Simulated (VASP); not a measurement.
A periodic (110) film of ZnSe (zinc blende), as a bulk cell without vacuum, under uniaxial in-plane strain along [001], the other in-plane axis held fixed, normal axis and ions relaxed with LDA. Gaps from mBJ in VASP (PAW), over mesh and path in the film cell's folded zone.

```
strain (%)  gap (eV)
----------  --------
-1             2.949
+1             2.925
```

Problem. Take the line through the two rows and predict the gap at -2 %.

Solution. The slope is -0.012 eV per cent, which gives 2.937 + (-0.012)(-2) = 2.96 eV. The run gave 2.94 eV, -0.02 eV from the line.

The compound is ZnSe in the zinc blende structure.
